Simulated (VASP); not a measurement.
Runs of VASP 6.6.1 on NbSeS. The cell holds a slab with vacuum, 3 atoms: a = 3.391 Å, b = 3.391 Å, c = 32.000 Å, α = 90.00°, β = 90.00°, γ = 120.00°. The cell was built by a generator and needn't be a form met in nature.

```csv
task,cell,k mesh,gap on the mesh (eV),largest force (eV/Å),work function (eV)
single point,"strain along x -0.020, atoms relaxed",15 × 15 × 1,none,0.03,-
single point,"P3m1, 106.2 Å³/atom",15 × 15 × 1,none,0.03,-
relaxation of the atoms,"atoms relaxed from: strain along x -0.020, atoms relaxed",15 × 15 × 1,none,-,-
single point,"P3m1, 107.92 Å³/atom",15 × 15 × 1,none,(a),5.28
single point,"P3m1, 129.61 Å³/atom",6 × 6 × 1,none,2.06,5.61
```

Alike in all rows: level PBE+D3(BJ); potentials or basis VASP PAW PBE potentials, release 64 (Nb_sv, S, Se); no spin polarisation; cutoff (eV) 520; smearing gaussian 0.1 eV.

**Question.** Estimate the missing entries.

**Answer.** (a) 0.17.

A k mesh can miss the band edges, and the runs leave out spin-orbit coupling on Nb, Se.

A gap of «none» marks a metal or a gap under the smearing width.

Wall time of the runs with 3 atoms in the input: PBE+D3(BJ) single point (4 runs), 1.8 to 9.4 min each on one MPI rank of Intel Xeon Platinum 8488C (Sapphire Rapids); PBE+D3(BJ) relaxation, 15 min on one MPI rank of AMD EPYC 9R45 (Zen 5). Each time covers all that its run computed. The hosts were shared, so the times are rough.
